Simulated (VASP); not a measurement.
# Ga4SbP3 (Cm) in VASP: single point with r2SCAN

Aim: the single point of Ga4SbP3 with r2SCAN.

All numbers are computed with VASP 6.6.1; they aren't measurements. Logs are shortened: lines on timing, memory, paths and dates and some standing lists are left out, and cuts for length are marked.

## (1) The cell of the first run

Symmetry: Cm, No. 8, monoclinic system. Conventional cell: a = 13.173 Å, b = 3.974 Å, c = 6.888 Å, α = 90.00°, β = 100.02°, γ = 90.00°. P (site symmetry m) has 4 Ga at 2.36 to 2.43 Å within 3.1 Å. Within 3.1 Å of P (site symmetry m) lie 4 Ga at 2.36 to 2.41 Å. P (site symmetry m) has 4 Ga at 2.33 to 2.39 Å within 3.1 Å. Sb (site symmetry m) has 4 Ga at 2.56 to 2.61 Å within 3.4 Å. Ga (site symmetry m) has 3 P at 2.41 Å and 1 Sb at 2.61 Å within 3.2 Å. Within 3.2 Å of Ga (site symmetry m) lie 4 P at 2.39 to 2.43 Å. Ga (site symmetry m) has 3 P at 2.36 to 2.38 Å and 1 Sb at 2.58 Å within 3.1 Å. Within 3.1 Å of Ga (site symmetry m) lie 2 P at 2.33 to 2.36 Å and 2 Sb at 2.56 Å.

## (2) Single point, r2SCAN

POSCAR

```
Ga4SbP3
1.0
    6.5864831875     -1.9871376933     -0.0006659162
    6.5864831875      1.9871376933     -0.0006659162
   -1.1982272080      0.0000000000      6.7831450815
P Sb Ga
3 1 4
Direct
    0.0030399878      0.0030399878      0.0089901496
    0.4971151684      0.4971151684      0.4928080423
    0.7492550345      0.7492550345      0.2488514421
    0.2510301274      0.2510301274      0.7502629289
    0.4522927320      0.4522927320      0.8174613263
    0.9336055443      0.9336055443      0.3127990212
    0.1848798828      0.1848798828      0.0820962355
    0.6787815227      0.6787815227      0.5367308543
```

INCAR.step1

```
SYSTEM = Ga4SbP3
PREC = Accurate
ENCUT = 520
ISMEAR = -1
SIGMA = 0.02
LREAL = .FALSE.
LASPH = .TRUE.
NELM = 80
NBANDS = 46
GGA = PE
ALGO = Normal
EDIFF = 1E-4
LWAVE = .TRUE.
LCHARG = .FALSE.
```

INCAR.step2

```
SYSTEM = Ga4SbP3
PREC = Accurate
ENCUT = 520
EDIFF = 1E-7
ISMEAR = -1
SIGMA = 0.02
LREAL = .FALSE.
LASPH = .TRUE.
NELM = 80
ALGO = Normal
ISIF = 2
LWAVE = .FALSE.
LCHARG = .FALSE.
METAGGA = R2SCAN
LMIXTAU = .TRUE.
NBANDS = 46
ISTART = 1
```

KPOINTS

```
Automatic mesh
0
G
  6 6 4
  0 0 0
```

Potentials or basis: VASP PAW PBE potentials, release 64 (P, Sb, Ga_d).

Launch:

```console
$ cat potpaw_PBE.64/P/POTCAR potpaw_PBE.64/Sb/POTCAR potpaw_PBE.64/Ga_d/POTCAR > POTCAR
$ cp INCAR.step1 INCAR
$ mpirun -np 1 vasp_std > vasp.out
$ cp INCAR.step2 INCAR
$ mpirun -np 1 vasp_std > vasp.out
```

OUTCAR:

```text
SYSTEM = Ga4SbP3
   PREC = Accurate
   ENCUT = 520
   EDIFF = 1E-7
   ISMEAR = -1
   LREAL = .FALSE.
   LASPH = .TRUE.
   NELM = 80
   ISIF = 2
   METAGGA = R2SCAN
   ISTART = 1

 ion  position               nearest neighbor table
   1  0.003  0.003  0.009-   7 2.36   5 2.41   5 2.41   6 2.43
   2  0.497  0.497  0.493-   8 2.36   5 2.41   6 2.41   6 2.41
   3  0.749  0.749  0.249-   8 2.33   7 2.38   7 2.38   6 2.39
   4  0.251  0.251  0.750-   8 2.56   8 2.56   7 2.58   5 2.61
   5  0.452  0.452  0.817-   2 2.41   1 2.41   1 2.41   4 2.61
   6  0.934  0.934  0.313-   3 2.39   2 2.41   2 2.41   1 2.43
   7  0.185  0.185  0.082-   1 2.36   3 2.38   3 2.38   4 2.58
   8  0.679  0.679  0.537-   3 2.33   2 2.36   4 2.56   4 2.56

  LATTYP: Found a base centered monoclinic cell.
 ALAT       =    13.1729664423
 B/A-ratio  =     0.3016993480
 C/A-ratio  =     0.5229015196
 COS(beta)  =    -0.1740540689

  Lattice vectors:

 A1 = (   6.5864831875,  -1.9871376933,  -0.0006659162)
 A2 = (   6.5864831875,   1.9871376933,  -0.0006659162)
 A3 = (  -1.1982272080,   0.0000000000,   6.7831450815)

Analysis of symmetry for initial positions (statically):
=====================================================================
 Subroutine PRICEL returns:
 Original cell was already a primitive cell.

 Routine SETGRP: Setting up the symmetry group for a
 base centered monoclinic supercell.

 Subroutine GETGRP returns: Found  2 space group operations
 (whereof  2 operations were pure point group operations)
 out of a pool of  4 trial point group operations.

The static configuration has the point symmetry C_1h.

Analysis of symmetry for dynamics (positions and initial velocities):
=====================================================================
 Subroutine PRICEL returns:
 Original cell was already a primitive cell.

 Routine SETGRP: Setting up the symmetry group for a
 base centered monoclinic supercell.

 Subroutine GETGRP returns: Found  2 space group operations
 (whereof  2 operations were pure point group operations)
 out of a pool of  4 trial point group operations.

The dynamic configuration has the point symmetry C_1h.

 Subroutine INISYM returns: Found  2 space group operations
 (whereof  2 operations are pure point group operations),
 and found     1 'primitive' translations

----------------------------------------------------------------------------------------

                                     Primitive cell

  volume of cell :     177.5558

  direct lattice vectors                    reciprocal lattice vectors
     6.586483187 -1.987137693 -0.000665916     0.075914402 -0.251618195  0.013410107
     6.586483187  1.987137693 -0.000665916     0.075914402  0.251618195  0.013410107
    -1.198227208  0.000000000  6.783145081     0.000014905  0.000000000  0.147426872

  length of vectors
     6.879714924  6.879714924  6.888164170     0.263162580  0.263162580  0.147426873

  position of ions in fractional coordinates (direct lattice)
     0.003039988  0.003039988  0.008990150
     0.497115168  0.497115168  0.492808042
     0.749255035  0.749255035  0.248851442
     0.251030127  0.251030127  0.750262929
     0.452292732  0.452292732  0.817461326
     0.933605544  0.933605544  0.312799021
     0.184879883  0.184879883  0.082096236
     0.678781523  0.678781523  0.536730854

  ion indices of the primitive-cell ions
   primitive index   ion index
                 1           1
                 2           2
                 3           3
                 4           4
                 5           5
                 6           6
                 7           7
                 8           8

----------------------------------------------------------------------------------------

 KPOINTS: Automatic mesh

Automatic generation of k-mesh.
 Grid dimensions read from file:
 generate k-points for:    6    6    4

 Generating k-lattice:

  Cartesian coordinates                     Fractional coordinates (reciprocal lattice)
     0.012652400 -0.041936366  0.002235018     0.166666667 -0.000000000  0.000000000
     0.012652400  0.041936366  0.002235018    -0.000000000  0.166666667  0.000000000
     0.000003726  0.000000000  0.036856718     0.000000000  0.000000000  0.250000000

  Length of vectors
     0.043860430  0.043860430  0.036856718

  Shift w.r.t. Gamma in fractional coordinates (k-lattice)
     0.000000000  0.000000000  0.000000000

 Subroutine IBZKPT returns following result:
 ===========================================

 Found     47 irreducible k-points:

 Following reciprocal coordinates:
            Coordinates               Weight
  0.000000  0.000000  0.000000      1.000000
  0.166667  0.000000  0.000000      4.000000
  0.333333 -0.000000  0.000000      4.000000
  0.500000  0.000000  0.000000      2.000000
  0.166667  0.166667  0.000000      2.000000
  0.333333  0.166667  0.000000      4.000000
[... 16 lines left out ...]
 -0.333333  0.166667  0.250000      4.000000
 -0.166667  0.166667  0.250000      4.000000
 [... further k-points ...]
   k-points           NKPTS =     47   k-points in BZ     NKDIM =     47   number of bands    NBANDS=     46
   number of dos      NEDOS =    301   number of ions     NIONS =      8
   total plane-waves  NPLWV = 157464
   dimension x,y,z NGX =    54 NGY =   54 NGZ =   54
   dimension x,y,z NGXF=   108 NGYF=  108 NGZF=  108
   ions per type =               3   1   4
   NGX,Y,Z   is equivalent  to a cutoff of  13.05, 13.05, 13.03 a.u.
   NGXF,Y,Z  is equivalent  to a cutoff of  26.10, 26.10, 26.07 a.u.
 SYSTEM =  Ga4SbP3
   PREC   = accura    normal or accurate (medium, high low for compatibility)
   ISTART =      1    job   : 0-new  1-cont  2-samecut
   ICHARG =      0    charge: 1-file 2-atom 10-const
   ISPIN  =      1    spin polarized calculation?
   LNONCOLLINEAR =      F non collinear calculations
   LSORBIT =      F    spin-orbit coupling
   LASPH  =      T    aspherical Exc in radial PAW
   ENCUT  =  520.0 eV  38.22 Ry    6.18 a.u.  12.79 12.79 12.81*2*pi/ulx,y,z
   NELM   =     80;   NELMIN=  2; NELMDL=  0     # of ELM steps
   EDIFF  = 0.1E-06   stopping-criterion for ELM
   LREAL  =      F    real-space projection
   EDIFFG = 0.1E-05   stopping-criterion for IOM
   NSW    =      0    number of steps for IOM
   IBRION =     -1    ionic relax: 0-MD 1-quasi-New 2-CG
   NFREE  =      0    steps in history (QN), initial steepest desc. (CG)
   ISIF   =      2    stress and relaxation
   ISYM   =      2    0-nonsym 1-usesym 2-fastsym
   POTIM  = 0.5000    time-step for ionic-motion
   TEBEG  =    0.0;   TEEND  =   0.0 temperature during run
   PSTRESS=    0.0 pullay stress
   NELECT =      72.0000    total number of electrons
   NUPDOWN=      -1.0000    fix difference up-down
   EMIN   =  10.00;   EMAX   =-10.00  energy-range for DOS
   EFERMI =   0.00;   METHOD = LEGACY
   ISMEAR =    -1;   SIGMA  =   0.02  broadening in eV -4-tet -1-fermi 0-gaus
   EFERMI_NEDOS =   21; number of points for ismear=-14 and -15
   IALGO  =     38    algorithm
   IMIX   =      4    mixing-type and parameters
     AMIX     =   0.40;   BMIX     =  1.00
     AMIX_MAG =   1.60;   BMIX_MAG =  1.00
  volume/ion in A,a.u.               =      22.19       149.78
  Fermi-wavevector in a.u.,A,eV,Ry     =   1.211734  2.289846 19.977431  1.468300
  Thomas-Fermi vector in A             =   2.347240
   LORBIT       =      0    0 simple, 1 ext, 2 COOP (PROOUT), +10 PAW based schemes
   METAGGA = R2SCAN    functional components
   LHFCALC =     F    Hartree Fock is set to
   AEXX    =    0.0000 exact exchange contribution
   IVDW    =     0    specifies the selected vdW correction
   LEPSILON=     F    determine dielectric tensor
   LRPA    =     F    only Hartree local field effects (RPA)
 non-spin polarized calculation
  energy-cutoff  :      520.00
  volume of cell :      177.56
 maximum number of plane-waves:      4831
 NGX is ok and might be reduce to    54
   NGX = 25   NGY = 25   NGZ = 25

 number of electron      72.0000004 magnetization

 Free energy of the ion-electron system (eV)
  ---------------------------------------------------
  ext. energy  EPLUGINS =         0.00000000
  ---------------------------------------------------
  free energy    TOTEN  =      -101.54278559 eV

  energy without entropy =     -101.54278559  energy(sigma->0) =     -101.54278559

 E-fermi :   5.3934     XC(G=0): -10.3324

 val. band max:        5.0593371350   @ k =   0.0000   0.0000   0.0000
 cond. band min:       5.7269961057   @ k =   0.0000   0.0000   0.0000
 fundamental gap:      0.6676589707
 Fermi energy:         5.3934074142

 k-point     1 :       0.0000    0.0000    0.0000
  band No.  band energies     occupation
      1     -10.7684      2.00000
      2     -10.7471      2.00000
      3     -10.6926      2.00000
      4     -10.6872      2.00000
      5     -10.6725      2.00000
      6     -10.6434      2.00000
[... 38 lines left out ...]
     45       9.3590      0.00000
     46       9.6122      0.00000

 k-point     2 :       0.1667    0.0000    0.0000
  band No.  band energies     occupation
      1     -10.7655      2.00000
      2     -10.7473      2.00000
      3     -10.7070      2.00000
      4     -10.6791      2.00000
      5     -10.6690      2.00000
      6     -10.6465      2.00000
[... 38 lines left out ...]
     45       9.2155      0.00000
     46       9.6474      0.00000

 k-point     3 :       0.3333   -0.0000    0.0000
  band No.  band energies     occupation
      1     -10.7653      2.00000
      2     -10.7521      2.00000
      3     -10.7215      2.00000
      4     -10.6718      2.00000
      5     -10.6661      2.00000
      6     -10.6449      2.00000
[... 38 lines left out ...]
     45      10.3010      0.00000
     46      10.4406      0.00000

 k-point     4 :       0.5000    0.0000    0.0000
  band No.  band energies     occupation
      1     -10.7682      2.00000
      2     -10.7564      2.00000
      3     -10.7254      2.00000
      4     -10.6695      2.00000
      5     -10.6651      2.00000
      6     -10.6417      2.00000
[... 920 lines left out ...]
     45       9.7438      0.00000
     46      10.0905      0.00000

 k-point    23 :      -0.3333    0.1667    0.2500
  band No.  band energies     occupation
      1     -10.7715      2.00000
      2     -10.7601      2.00000
      3     -10.7237      2.00000
      4     -10.6680      2.00000
      5     -10.6641      2.00000
      6     -10.6407      2.00000
[... 38 lines left out ...]
     45      10.0807      0.00000
     46      10.6209      0.00000

 k-point    24 :      -0.1667    0.1667    0.2500
  band No.  band energies     occupation
      1     -10.7670      2.00000
      2     -10.7542      2.00000
      3     -10.7201      2.00000
      4     -10.6717      2.00000
      5     -10.6654      2.00000
      6     -10.6438      2.00000
[... 38 lines left out ...]
     45       9.9666      0.00000
     46      10.4677      0.00000

 [... further k-points ...]

------------------------ aborting loop because EDIFF is reached ----------------------------------------

  FORCE on cell =-STRESS in cart. coord.  units (eV):
  Direction    XX          YY          ZZ          XY          YZ          ZX
  --------------------------------------------------------------------------------------
  -------------------------------------------------------------------------------------
  Total        0.0195907      0.0093487      0.0025147      0.0000000      0.0000000      0.0029181
  in kB        0.1767765      0.0843577      0.0226917      0.0000000      0.0000000      0.0263312
  external PRESSURE =       0.0946087 kB  Pullay stress =       0.0000000 kB

 VOLUME and BASIS-vectors are now :
 -----------------------------------------------------------------------------
  energy-cutoff  :      520.00
  volume of cell :      177.56
      direct lattice vectors                 reciprocal lattice vectors
     6.586483187 -1.987137693 -0.000665916     0.075914402 -0.251618195  0.013410107
     6.586483187  1.987137693 -0.000665916     0.075914402  0.251618195  0.013410107
    -1.198227208  0.000000000  6.783145081     0.000014905  0.000000000  0.147426872

 POSITION                                       TOTAL-FORCE (eV/Angst)
 -----------------------------------------------------------------------------------
      0.02927      0.00000      0.06098         0.005859      0.000000      0.001058
      5.95799      0.00000      3.34213         0.003770      0.000000     -0.000291
      9.57173      0.00000      1.68700         0.000929      0.000000      0.001863
      2.40783      0.00000      5.08881         0.002464      0.000000     -0.000013
      4.97853      0.00000      5.54436         0.013644      0.000000      0.000678
     11.92355      0.00000      2.12052        -0.006140      0.000000     -0.005325
      2.33705      0.00000      0.55662        -0.010192      0.000000      0.010818
      8.29844      0.00000      3.63982        -0.010334      0.000000     -0.008787
 -----------------------------------------------------------------------------------
    total drift:                               -0.020570     -0.000000      0.000910

  FREE ENERGIE OF THE ION-ELECTRON SYSTEM (eV)
  ---------------------------------------------------
  free  energy   TOTEN  =      -101.5427855935 eV

  energy  without entropy=     -101.5427855930  energy(sigma->0) =     -101.54278559
```

It took 25 min on 1 thread of Intel Xeon 6975P-C (Granite Rapids), shared host; peak memory 0.63 GiB.

Results:

```yaml
Free_energy: -101.5428 eV
Pressure: 0.0 GPa
Largest_force: 0.015 eV/Å
Band_gap_on_the_k_mesh: 0.67 eV
```

Forces in eV/Å, atoms in the order of the input:
```
P    0.006  0.000  0.001
P    0.004  0.000  0.000
P    0.001  0.000  0.002
Sb   0.002  0.000  0.000
Ga   0.014  0.000  0.001
Ga  -0.006  0.000 -0.005
Ga  -0.010  0.000  0.011
Ga  -0.010  0.000 -0.009
```

Levels at points of the mesh, in eV from the valence-band top:
| k point | band 33 | band 34 | band 35 | band 36 | band 37 | band 38 | band 39 | band 40 |
| --- | --- | --- | --- | --- | --- | --- | --- | --- |
| (0.00, 0.00, 0.00) | -1.67 | -0.56 | -0.34 | 0.00 | 0.67 | 1.39 | 1.77 | 2.51 |
| (0.50, 0.00, 0.00) | -3.34 | -3.09 | -2.54 | -1.92 | 2.67 | 2.80 | 2.92 | 3.09 |
| (0.50, 0.50, 0.00) | -1.63 | -1.59 | -0.73 | -0.22 | 0.99 | 1.08 | 1.21 | 1.31 |
| (0.00, 0.00, 0.50) | -2.05 | -1.90 | -1.45 | -0.70 | 1.86 | 2.07 | 2.21 | 3.06 |
| (0.50, 0.00, 0.50) | -2.90 | -2.30 | -1.63 | -1.47 | 0.99 | 1.30 | 1.40 | 1.74 |
| (0.50, 0.50, 0.50) | -2.51 | -2.32 | -1.68 | -0.38 | 1.63 | 1.76 | 2.09 | 2.71 |

Caveat: the PAW data sets were made with another functional, which shifts forces and pressure a little; spin-orbit coupling is left out, which moves the levels of the heavy elements.
